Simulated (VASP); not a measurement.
# Rh in VASP: notebook

One slab, Rh, is run at these levels: PBE; tasks: single point.

Program: VASP 6.6.1. These are calculated values, not measurements. Logs are shortened: lines on timing, memory, paths and dates and some standing lists are left out, and cuts for length are marked.

### Step 1. The structure

The cell holds a slab with vacuum, 1 atom: a = 2.947 Å, b = 2.947 Å, c = 14.000 Å, α = 90.00°, β = 90.00°, γ = 120.00°.

The cell was built by a generator and needn't be a form met in nature.

### Step 2. Single point, PBE

Contents of INCAR:

```
SYSTEM = Rh
ALGO = Normal
EDIFF = 1E-7
ENCUT = 520
GGA = PE
ISIF = 2
ISMEAR = -1
LASPH = .True.
LCHARG = .False.
LREAL = .False.
LWAVE = .False.
NBANDS = 14
NELM = 60
PREC = Accurate
SIGMA = 0.1
```

Contents of KPOINTS:

```
k-points
0
Gamma
  9 9 1
  0 0 0
```

Contents of POSCAR:

```
Rh
1.0
    2.9472381100      0.0000000000      0.0000000000
   -1.4736190600      2.5523833100      0.0000000000
    0.0000000000      0.0000000000     14.0000000000
Rh
1
Direct
    0.0000000000      0.0000000000      0.5000000000
```

Potentials or basis: VASP PAW PBE potentials, release 64 (Rh_pv).

Command:

```bash
$ cat potpaw_PBE.64/Rh_pv/POTCAR > POTCAR
$ mpirun -np 1 vasp_std > vasp.out
```

OUTCAR:

```text
SYSTEM = Rh
   EDIFF = 1E-7
   ENCUT = 520
   GGA = PE
   ISIF = 2
   ISMEAR = -1
   LASPH = .True.
   LREAL = .False.
   NELM = 60
   PREC = Accurate

 ion  position               nearest neighbor table
   1  0.000  0.000  0.500-

  LATTYP: Found a hexagonal cell.
 ALAT       =     2.9472381100
 C/A-ratio  =     4.7502100195

  Lattice vectors:

 A1 = (   2.9472381100,   0.0000000000,   0.0000000000)
 A2 = (  -1.4736190600,   2.5523833100,   0.0000000000)
 A3 = (   0.0000000000,   0.0000000000,  14.0000000000)

Analysis of symmetry for initial positions (statically):
=====================================================================
 Subroutine PRICEL returns:
 Original cell was already a primitive cell.

 Routine SETGRP: Setting up the symmetry group for a
 hexagonal supercell.

 Subroutine GETGRP returns: Found 24 space group operations
 (whereof 24 operations were pure point group operations)
 out of a pool of 24 trial point group operations.

The static configuration has the point symmetry D_6h.

Analysis of symmetry for dynamics (positions and initial velocities):
=====================================================================
 Subroutine PRICEL returns:
 Original cell was already a primitive cell.

 Routine SETGRP: Setting up the symmetry group for a
 hexagonal supercell.

 Subroutine GETGRP returns: Found 24 space group operations
 (whereof 24 operations were pure point group operations)
 out of a pool of 24 trial point group operations.

The dynamic configuration has the point symmetry D_6h.

 Subroutine INISYM returns: Found 24 space group operations
 (whereof 24 operations are pure point group operations),
 and found     1 'primitive' translations

----------------------------------------------------------------------------------------

                                     Primitive cell

  volume of cell :     105.3147

  direct lattice vectors                    reciprocal lattice vectors
     2.947238110  0.000000000  0.000000000     0.339300716  0.195895342  0.000000000
    -1.473619060  2.552383310  0.000000000     0.000000000  0.391790683  0.000000000
     0.000000000  0.000000000 14.000000000     0.000000000  0.000000000  0.071428571

  length of vectors
     2.947238110  2.947238317 14.000000000     0.391790710  0.391790683  0.071428571

  position of ions in fractional coordinates (direct lattice)
     0.000000000  0.000000000  0.500000000

  ion indices of the primitive-cell ions
   primitive index   ion index
                 1           1

----------------------------------------------------------------------------------------

 KPOINTS: k-points

Automatic generation of k-mesh.
 Grid dimensions read from file:
 generate k-points for:    9    9    1

 Generating k-lattice:

  Cartesian coordinates                     Fractional coordinates (reciprocal lattice)
     0.037700080  0.021766149  0.000000000     0.111111111  0.000000000  0.000000000
     0.000000000  0.043532298  0.000000000     0.000000000  0.111111111  0.000000000
     0.000000000  0.000000000  0.071428571     0.000000000  0.000000000  1.000000000

  Length of vectors
     0.043532301  0.043532298  0.071428571

  Shift w.r.t. Gamma in fractional coordinates (k-lattice)
     0.000000000  0.000000000  0.000000000

 Subroutine IBZKPT returns following result:
 ===========================================

 Found     12 irreducible k-points:

 Following reciprocal coordinates:
            Coordinates               Weight
  0.000000  0.000000  0.000000      1.000000
  0.111111 -0.000000  0.000000      6.000000
  0.222222 -0.000000  0.000000      6.000000
  0.333333 -0.000000  0.000000      6.000000
  0.444444 -0.000000  0.000000      6.000000
  0.111111  0.111111  0.000000      6.000000
  0.222222  0.111111  0.000000     12.000000
  0.333333  0.111111  0.000000     12.000000
  0.444444  0.111111  0.000000      6.000000
  0.222222  0.222222  0.000000      6.000000
  0.333333  0.222222  0.000000     12.000000
  0.333333  0.333333  0.000000      2.000000
   k-points           NKPTS =     12   k-points in BZ     NKDIM =     12   number of bands    NBANDS=     14
   number of dos      NEDOS =    301   number of ions     NIONS =      1
   total plane-waves  NPLWV =  62208
   dimension x,y,z NGX =    24 NGY =   24 NGZ =  108
   dimension x,y,z NGXF=    48 NGYF=   48 NGZF=  216
   ions per type =               1
   NGX,Y,Z   is equivalent  to a cutoff of  13.54, 13.54, 12.82 a.u.
   NGXF,Y,Z  is equivalent  to a cutoff of  27.08, 27.08, 25.65 a.u.
 SYSTEM =  Rh
   PREC   = accura    normal or accurate (medium, high low for compatibility)
   ISTART =      0    job   : 0-new  1-cont  2-samecut
   ICHARG =      2    charge: 1-file 2-atom 10-const
   ISPIN  =      1    spin polarized calculation?
   LNONCOLLINEAR =      F non collinear calculations
   LSORBIT =      F    spin-orbit coupling
   LASPH  =      T    aspherical Exc in radial PAW
   ENCUT  =  520.0 eV  38.22 Ry    6.18 a.u.   5.48  5.48 26.03*2*pi/ulx,y,z
   NELM   =     60;   NELMIN=  2; NELMDL= -5     # of ELM steps
   EDIFF  = 0.1E-06   stopping-criterion for ELM
   LREAL  =      F    real-space projection
   EDIFFG = 0.1E-05   stopping-criterion for IOM
   NSW    =      0    number of steps for IOM
   IBRION =     -1    ionic relax: 0-MD 1-quasi-New 2-CG
   NFREE  =      0    steps in history (QN), initial steepest desc. (CG)
   ISIF   =      2    stress and relaxation
   ISYM   =      2    0-nonsym 1-usesym 2-fastsym
   POTIM  = 0.5000    time-step for ionic-motion
   TEBEG  =    0.0;   TEEND  =   0.0 temperature during run
   PSTRESS=    0.0 pullay stress
   NELECT =      15.0000    total number of electrons
   NUPDOWN=      -1.0000    fix difference up-down
   EMIN   =  10.00;   EMAX   =-10.00  energy-range for DOS
   EFERMI =   0.00;   METHOD = LEGACY
   ISMEAR =    -1;   SIGMA  =   0.10  broadening in eV -4-tet -1-fermi 0-gaus
   EFERMI_NEDOS =   21; number of points for ismear=-14 and -15
   IALGO  =     38    algorithm
   IMIX   =      4    mixing-type and parameters
     AMIX     =   0.40;   BMIX     =  1.00
     AMIX_MAG =   1.60;   BMIX_MAG =  1.00
  volume/ion in A,a.u.               =     105.31       710.70
  Fermi-wavevector in a.u.,A,eV,Ry     =   0.854953  1.615627  9.945104  0.730944
  Thomas-Fermi vector in A             =   1.971628
   LORBIT       =      0    0 simple, 1 ext, 2 COOP (PROOUT), +10 PAW based schemes
   GGA     = PE    functional components
   LHFCALC =     F    Hartree Fock is set to
   AEXX    =    0.0000 exact exchange contribution
   IVDW    =     0    specifies the selected vdW correction
   LEPSILON=     F    determine dielectric tensor
   LRPA    =     F    only Hartree local field effects (RPA)
 non-spin polarized calculation
  energy-cutoff  :      520.00
  volume of cell :      105.31
 maximum number of plane-waves:      2885
 NGX is ok and might be reduce to    24
   NGX = 11   NGY = 11   NGZ = 53

 number of electron      14.9999998 magnetization

 Free energy of the ion-electron system (eV)
  ---------------------------------------------------
  ext. energy  EPLUGINS =         0.00000000
  ---------------------------------------------------
  free energy    TOTEN  =        -4.76690441 eV

  energy without entropy =       -4.60134114  energy(sigma->0) =       -4.68412277

 E-fermi :  -3.3937     XC(G=0):  -3.2769

 val. band max:       -3.4246619461   @ k =   0.3333  -0.0000   0.0000
 cond. band min:      -3.3499561601   @ k =   0.3333   0.1111   0.0000
 fundamental gap:      0.0747057860
 Fermi energy:        -3.3936604651

 k-point     1 :       0.0000    0.0000    0.0000
  band No.  band energies     occupation
      1     -48.7586      2.00000
      2     -48.7586      2.00000
      3     -48.5016      2.00000
      4      -7.1047      2.00000
      5      -4.6823      1.99999
      6      -4.6823      1.99999
      7      -4.2586      1.99965
      8      -3.1396      0.14607
      9      -3.1396      0.14606
     10      -1.1576      0.00000
     11       1.9375      0.00000
     12       3.0007      0.00000
     13       3.6140      0.00000
     14       6.5172      0.00000

 k-point     2 :       0.1111   -0.0000    0.0000
  band No.  band energies     occupation
      1     -48.7834      2.00000
      2     -48.7647      2.00000
      3     -48.4986      2.00000
      4      -6.7549      2.00000
      5      -4.8099      2.00000
      6      -4.4718      1.99996
      7      -4.1492      1.99895
      8      -3.5715      1.71090
      9      -3.1852      0.22120
     10      -0.5644      0.00000
     11       2.2110      0.00000
     12       3.3239      0.00000
     13       3.8776      0.00000
     14       6.8450      0.00000

 k-point     3 :       0.2222   -0.0000    0.0000
  band No.  band energies     occupation
      1     -48.8457      2.00000
      2     -48.7802      2.00000
      3     -48.4908      2.00000
      4      -6.0655      2.00000
      5      -4.7822      2.00000
      6      -4.2646      1.99967
      7      -3.9000      1.98743
      8      -3.8258      1.97379
      9      -3.2988      0.55818
     10       0.6690      0.00000
     11       3.0325      0.00000
     12       4.2594      0.00000
     13       4.6708      0.00000
     14       7.7937      0.00000
[... 120 lines left out ...]
 k-point    11 :       0.3333    0.2222    0.0000
  band No.  band energies     occupation
      1     -48.9364      2.00000
      2     -48.8602      2.00000
      3     -48.4736      2.00000
      4      -5.4720      2.00000
      5      -4.8442      2.00000
      6      -4.1737      1.99918
      7      -4.0579      1.99739
      8      -3.4781      1.39865
      9       1.2385      0.00000
     10       4.2666      0.00000
     11       5.0363      0.00000
     12       6.8921      0.00000
     13       7.2308      0.00000
     14       7.9160      0.00000

 k-point    12 :       0.3333    0.3333    0.0000
  band No.  band energies     occupation
      1     -48.9060      2.00000
      2     -48.9060      2.00000
      3     -48.4721      2.00000
      4      -4.7810      2.00000
      5      -4.7810      2.00000
      6      -4.5191      1.99997
      7      -4.5191      1.99997
      8      -3.5111      1.52796
      9       3.8380      0.00000
     10       3.9256      0.00000
     11       3.9256      0.00000
     12       6.3812      0.00000
     13       8.2538      0.00000
     14       8.2538      0.00000

------------------------ aborting loop because EDIFF is reached ----------------------------------------

  FORCE on cell =-STRESS in cart. coord.  units (eV):
  Direction    XX          YY          ZZ          XY          YZ          ZX
  --------------------------------------------------------------------------------------
  -------------------------------------------------------------------------------------
  Total       -4.7811870     -4.7811878     -0.0084176      0.0000000     -0.0000000      0.0000000
  in kB      -72.7372960    -72.7373094     -0.1280596      0.0000001     -0.0000000      0.0000000
  external PRESSURE =     -48.5342217 kB  Pullay stress =       0.0000000 kB

 VOLUME and BASIS-vectors are now :
 -----------------------------------------------------------------------------
  energy-cutoff  :      520.00
  volume of cell :      105.31
      direct lattice vectors                 reciprocal lattice vectors
     2.947238110  0.000000000  0.000000000     0.339300716  0.195895342  0.000000000
    -1.473619060  2.552383310  0.000000000     0.000000000  0.391790683  0.000000000
     0.000000000  0.000000000 14.000000000     0.000000000  0.000000000  0.071428571

 POSITION                                       TOTAL-FORCE (eV/Angst)
 -----------------------------------------------------------------------------------
      0.00000      0.00000      7.00000         0.000000      0.000000      0.000000
 -----------------------------------------------------------------------------------
    total drift:                                0.000000      0.000000      0.000000

  FREE ENERGIE OF THE ION-ELECTRON SYSTEM (eV)
  ---------------------------------------------------
  free  energy   TOTEN  =        -4.7669044073 eV

  energy  without entropy=       -4.6013411420  energy(sigma->0) =       -4.68412277
```

Run time: 14 s. Hardware: 1 thread of Intel Xeon 6975P-C (Granite Rapids), shared host; peak memory 0.23 GiB.

What came out:

```
Free energy            : -4.7669 eV
Band gap on the k mesh : none (metal or under the smearing width)
```

[end of part 1 of 2]
